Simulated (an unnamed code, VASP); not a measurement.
# KSrH3 in two plane-wave programs

Aim: how closely do two programs agree when they are given the same cell, functional and k mesh? The cell is generated by rule, not measured, and may not be a known phase. The cell is taken from a series of runs on this material, whose earlier steps may have relaxed, scaled, displaced or heated it; both programs get it as it stands.

Calculated with the unnamed code; plane waves, with VASP 6.6.1 beside it; PBEsol.

The structure was built from a prototype and need not be the compound's stable phase.

## (1) The starting structure

It takes space group Pm-3m (No. 221, cubic). The conventional cell has a = 4.721 Å, b = 4.721 Å, c = 4.721 Å, α = 90.00°, β = 90.00°, γ = 90.00°. Nearest to K lie 12 H at 3.34 Å. Nearest to Sr lie 6 H at 2.36 Å. Nearest to H lie 2 Sr at 2.36 Å. Farther neighbours are not listed.

## (2) the unnamed code: zone-centre phonons, PBEsol

The unnamed code runs on its PAW soft_1 files.

Second derivatives magnify differences that forces hide, and they need a tight electronic threshold.

File input.yaml:

```yaml
crystal:
  lattice:
    - [4.7212170871, 0.0, 0.0]
    - [0.0, 4.7212170871, 0.0]
    - [0.0, 0.0, 4.7212170871]
  atoms:
    - { symbol: K, position: [0.0, 0.0, 0.0] }
    - { symbol: Sr, position: [0.5, 0.5, 0.5] }
    - { symbol: H, position: [0.5, 0.5, 0.0] }
    - { symbol: H, position: [0.5, 0.0, 0.5] }
    - { symbol: H, position: [0.0, 0.5, 0.5] }
kpoints:
  mp_grid: { grid: [4, 4, 4] }
hamiltonian:
  xc: pbesol
  pseudopotentials: { kind: paw, paw: { folder: soft_1 }, xc_functional: pbe }
scf:
  occupations: { method: fixed }
output:
  eigenvalues: true
phonons:
  method: dfpt
  qmesh: [2, 2, 2]
  temperatures: { t_max: 1000, t_step: 50 }
  qpath:
    path:
      - [[0.0, 0.0, 0.0], [0.0, 0.5, 0.0], [0.5, 0.5, 0.0], [0.0, 0.0, 0.0], [0.5, 0.5, 0.5], [0.0, 0.5, 0.0]]
      - [[0.5, 0.5, 0.5], [0.5, 0.5, 0.0]]
    npoints: 10
  non_analytic_term:
    high_frequency_dielectric_tensor: [[3.1492, 0.0, 0.0], [0.0, 3.1492, 0.0], [0.0, 0.0, 3.1492]]
    born_effective_charges:
      - { species: K, tensor: [[1.1875, 0.0, 0.0], [0.0, 1.1875, 0.0], [0.0, 0.0, 1.1875]] }
      - { species: Sr, tensor: [[1.7231, 0.0, 0.0], [0.0, 1.7231, 0.0], [0.0, 0.0, 1.7231]] }
      - { species: H, tensor: [[-0.9111, 0.0, 0.0], [0.0, -0.9111, 0.0], [0.0, 0.0, -1.0884]] }
      - { species: H, tensor: [[-0.9111, 0.0, 0.0], [0.0, -1.0884, 0.0], [0.0, 0.0, -0.9111]] }
      - { species: H, tensor: [[-1.0884, 0.0, 0.0], [0.0, -0.9111, 0.0], [0.0, 0.0, -0.9111]] }
    source: "zone-centre run at this cell"
```

Launch:

```
dft run input.yaml --threads 4 --pin off --max-ram 16384MiB --backend cpu --events-out ev --progress --plain --runs-dir out
```

Numbers of over 12 decimals in the logs are rounded to 6 here.

What it wrote:

```text
Engine: dft, aarch64-unknown-linux-gnu
Pseudopotentials: kind: paw
Pseudopotential: K, paw, valence charge 9, recommended cutoff 420 eV (normal), soft_1/K.paw
Pseudopotential: Sr, paw, valence charge 10, recommended cutoff 420 eV (normal), soft_1/Sr.paw
Pseudopotential: H, paw, valence charge 1, recommended cutoff 420 eV (normal), soft_1/H.paw
Functional definition: PBEsol
  exchange = pbesol_x
  correlation = pbesol_c
Crystal: 5 atoms, lattice volume = 105.235 Å³
Basis set: ecut = 420 eV, 2103 PW (Γ), exchange–correlation on 64×64×64 points (8 copies of the dense FFT grid, shifted against one another)
Bands: 16, of which v1, the nominal top of the filled ones, is band 11 counted from 1 (10 counted from 0)
Symmetry: 48 space group operations
k-points: 10 of 64
Non-local potential: K, projectors of the file, l = 0: 3, l = 1: 2, l = 2: 2
Non-local potential: Sr, projectors of the file, l = 0: 3, l = 1: 2, l = 2: 2
Non-local potential: H, projectors of the file, l = 0: 2, l = 1: 1
PAW form: soft (Blöchl's): semilocal exchange-correlation on the pseudo side does not see the compensation charge
PAW frozen core: K, regenerated for the run's functional, and the local potential with it (the file was generated under x = pbe(κ = 0.804, μ = 0.219515), c = pbe(β = 0.066725))
PAW frozen core: Sr, regenerated for the run's functional, and the local potential with it (the file was generated under x = pbe(κ = 0.804, μ = 0.219515), c = pbe(β = 0.066725))
PAW one-centre angular grid: K, 110 points (default); XC on 64 Gauss nodes
PAW one-centre angular grid: Sr, 110 points (default); XC on 64 Gauss nodes
PAW one-centre angular grid: H, 110 points (default); XC on 64 Gauss nodes
Initial density: superposition of atomic densities (chi_scale 0.1, normalization cell, long waves kept (reshape's long-wave potential 0.01 eV rms))
Initial wavefunctions: pseudopotential atomic-orbital guess
Functional: x = pbesol(κ = 0.804, μ = 0.123457), c = pbesol(β = 0.046)
SCF iter   1: F=—  HF=-5057.807194 eV  |F-HF|=—  |Δ(HF+E_count)|=         —  Δρ=4.70e-2  dr2=3.20e0  ethr=3.10e-3  ⟨swp⟩=6.1  Hψ=843  notcnv=0  defer=12
preconditioner: auto → Resta (q_TF=auto, 2.102 Å⁻¹)  ε∞=2.1  [insulator: Δε(μ)=3.623 eV  Ē_g=14.570 eV  n_scr=18 (ndim 8)  ℏωp=15.4 eV  f_vac=0.000  ε∞_Penn≈2.1]
SCF iter   2: F=—  HF=-5056.855991 eV  |F-HF|=—  |Δ(HF+E_count)|=   9.51e-1  Δρ=1.70e-2  dr2=5.70e-1  ethr=3.10e-3  ⟨swp⟩=2.4  Hψ=308  notcnv=0  defer=22
SCF iter   3: F=—  HF=-5056.696863 eV  |F-HF|=—  |Δ(HF+E_count)|=   1.59e-1  Δρ=3.71e-3  dr2=1.38e-2  ethr=2.59e-3  ⟨swp⟩=2.8  Hψ=229  notcnv=0  defer=23
SCF iter   4: F=—  HF=-5056.700433 eV  |F-HF|=—  |Δ(HF+E_count)|=   3.57e-3  Δρ=3.87e-4  dr2=3.09e-4  ethr=6.28e-5  ⟨swp⟩=3.4  Hψ=239  notcnv=0  defer=23
SCF iter   5: F=—  HF=-5056.700583 eV  |F-HF|=—  |Δ(HF+E_count)|=   1.50e-4  Δρ=9.76e-5  dr2=5.92e-6  ethr=1.41e-6  ⟨swp⟩=2.5  Hψ=271  notcnv=0  defer=24
SCF iter   6: F=—  HF=-5056.700587 eV  |F-HF|=—  |Δ(HF+E_count)|=   3.96e-6  Δρ=1.79e-5  dr2=2.52e-7  ethr=2.69e-8  ⟨swp⟩=2.1  Hψ=256  notcnv=0  defer=22
SCF iter   7: F=—  HF=-5056.700584 eV  |F-HF|=—  |Δ(HF+E_count)|=   2.96e-6  Δρ=1.92e-6  dr2=5.31e-9  ethr=1.15e-9  ⟨swp⟩=2.0  Hψ=254  notcnv=0  defer=19
SCF iter   8: F=—  HF=-5056.700584 eV  |F-HF|=—  |Δ(HF+E_count)|=   4.26e-9  Δρ=3.54e-7  dr2=1.36e-10  ethr=2.41e-11  ⟨swp⟩=2.2  Hψ=260  notcnv=0  defer=19
SCF iter   9: F=-5056.700584 eV  HF=-5056.700584 eV  |F-HF|=1.82e-12  |Δ(HF+E_count)|=  2.72e-10  Δρ=6.08e-8  dr2=3.84e-12  ethr=1.00e-12  ⟨swp⟩=15.8  Hψ=1411  notcnv=0
SCF 1 converged in 9 iterations: F = -5056.700584 eV  dr2 = 3.84e-12
  greatest PAW one-centre occupation: 0.987 electrons in one spin orbital (limit 2), on the Sr atom at site 1 (counted from 0), in its partial waves of l = 0
NSCF: frozen V_eff on 10 k-points
NSCF: frozen V_eff on 27 k-points
DFPT response loops at q = (0, 0, 0) (fractional): preconditioner auto → none (the input reference at scf.mixing.eps_inf says where Resta's filter doesn't serve); β = 0.50; Broyden in place of MSR1
NSCF: frozen V_eff on 54 k-points
DFPT response loops at q = (0, 0, -0.5) (fractional): preconditioner auto → Resta (q_TF=auto, 2.102 Å⁻¹)  ε∞=4.9 (no band partly filled); β = 1.00, the filter's whole step (`scf.mixing.beta` (0.50) is not read by the response loops at its default; to damp them type it under 1.00, their step now; it binds the ground state too); Broyden in place of MSR1
NSCF: frozen V_eff on 54 k-points
DFPT response loops at q = (0, -0.5, -0.5) (fractional): mixed as the last ones told, above
NSCF: frozen V_eff on 54 k-points
DFPT response loops at q = (-0.5, -0.5, -0.5) (fractional): mixed as the last ones told, above
SCF converged after 9 iterations
Free energy (F): -5056.700584 eV
Harris-Foulkes:  -5056.700584 eV  (|F-HF|=1.82e-12)
Internal energy: -5056.700584 eV  (E = F + TS)
E sigma→0 (E₀):  -5056.700584 eV
Fermi energy:    1.761709 eV
--- Per-component energies (eV) ---
  E_band       = -257.269241
  E_kinetic    = 525.715024
  E_local      = -1430.003140  (includes V_loc(G=0)·N_el)
  E_nonlocal   = 249.913890
  E_hartree    = 412.329186
  E_xc         = -332.909073
  E_vxc        = -352.562312  (∫ρ·V_xc dr)
  E_paw        = -3403.635335  (= ΣΔE_a)
  E_vpaw       = -74.988354  (= ΣTr[D̂ρ^β])
  E_aug_tail   = -0.002737  (compensation charges beyond the density's cutoff)
  E_ewald      = -1078.350632
  E_core_change = 0.242233  (= ΣΔE_core)
  E_smearing   = -0.000000  (= −TS)
  E_closure    = 0.000000  (closes the sum)
  Σ components = -5056.700584   (vs F -5056.700584, Δ=0.00e0)
--- Band table (eV; the first three rows and the last of 10) ---
  k-point 0: bands = [... 7 lower, -11.1509, -0.9675, 1.0192, 1.0192, 8.0876, 8.0876, 8.0876, 8.5434, ... 1 higher]
  k-point 1: bands = [... 7 lower, -11.1513, -0.5702, 1.1063, 1.1643, 7.0747, 7.5041, 7.5041, 7.8796, ... 1 higher]
  k-point 2: bands = [... 7 lower, -11.1517, -0.0571, 1.1933, 1.1997, 6.9701, 7.1325, 7.1325, 7.2774, ... 1 higher]
  k-point 9: bands = [... 7 lower, -11.1834, 1.7617, 1.7617, 1.7617, 5.2404, 5.2404, 5.2404, 7.7093, ... 1 higher]
--- Phonons (Γ-DFPT): 4 representative perturbations + reference (Σ response iterations 14) ---
  ASR residual: 1.878e-4 → 0.000e0 eV/Å²; symmetrization residual: 3.652e-7 eV/Å²
  ASR residual per site (eV/Å²): 5.03e-5 1.88e-4 1.94e-5 1.94e-5 1.94e-5
  Γ frequencies (cm⁻¹): -178.36 -178.36 -178.36 -116.24 -116.24 -116.24 0.00 0.00 0.00 218.03 218.03 218.03 1148.75 1148.75 1148.75
--- Phonons (arbitrary-q DFPT): 4 irreducible q on the 2×2×2 mesh ---
  q = [0.0000, 0.0000, 0.0000] (star 1, of the zone-centre solve; hermiticity 1.29e-7, symmetrization 2.06e-13): -178.36 -178.36 -178.36 -116.24 -116.24 -116.24 -0.00 -0.00 -0.00 218.03 218.03 218.03 1148.75 1148.75 1148.75
  q = [0.0000, 0.0000, -0.5000] (star 3, 9 solved perturbations in 216 linear systems a pass and spin channel, the states on 27 of 64 k-point pairs; hermiticity 1.06e-7, symmetrization 2.22e-9): -109.31 -109.31 -55.65 -55.65 95.81 116.67 123.08 123.08 159.26 240.98 240.98 549.14 1147.81 1147.81 1264.10
  q = [0.0000, -0.5000, -0.5000] (star 3, 9 solved perturbations in 216 linear systems a pass and spin channel, the states on 27 of 64 k-point pairs; hermiticity 1.34e-7, symmetrization 3.09e-9): -345.46 -96.86 -96.86 41.36 72.85 115.37 115.37 234.88 234.88 340.08 340.08 575.87 1146.85 1189.42 1287.19
  q = [-0.5000, -0.5000, -0.5000] (star 1, 4 solved perturbations in 81 linear systems a pass and spin channel, the states on 27 of 64 k-point pairs; hermiticity 7.64e-8, symmetrization 1.84e-9): -353.77 -353.77 -353.77 -52.01 -52.01 -52.01 140.52 140.52 140.52 528.93 528.93 528.93 1188.88 1188.88 1303.22
  sum rule: each row above includes the acoustic sum rule's correction from the zone centre's row sums; it moved no ω² by more than (2.29 cm⁻¹)²
  mesh force constants: q→R imaginary residual 8.07e-18; ASR residual 1.878e-4 → 0.000e0 eV/Å²; symmetrization residual 3.553e-15 eV/Å²
  interpolated dispersion: 63 rows × 15 modes
  density of states and harmonic sums: on the 14×14×14 q-mesh, interpolated from the force constants of a 2×2×2 supercell (with the dipole–dipole term of supplied tensors)
  largest difference from the sums on the solved wave vectors: F 4.00e-2 eV, S 6.19e-5 and C_V 3.22e-5 eV/K
  zero-point energy: 0.328098 eV/cell   skipped modes (ω ≤ 0): 564, of them read as no rigid motion or as one in doubt: 561 (4.667e0 modes/cell left out, lowest -353.77 cm⁻¹)   left out of the sums: 3.11e-1 of the cell's modes: C_V's classical limit lies that fraction below 3 k_B per atom; for a crystal, a wire or a layer, F and S can be off by more, and a phonons.interpolated_qmesh denser along its periods is the remedy for the sampling
```

It took 28 s on 4 threads of Arm Neoverse V1, shared host; peak memory 0.52 GiB.

(Continued in part 2 of 3.)

[Lines on the potential files, build, host, timing and source positions are cut from VASP's logs without a mark.]

[Logs are printed without paths, hosts, clocks, repeated set-up lines and the standing remarks that a program may print on its own settings, such as how far it seeks lower states.]

[Hosts, paths, dates, database ids (printed as entryN), source tags and the programs' standing remarks are cut or masked in the printed files.]

[VASP runs that did not converge can be left out without a line of their own.]
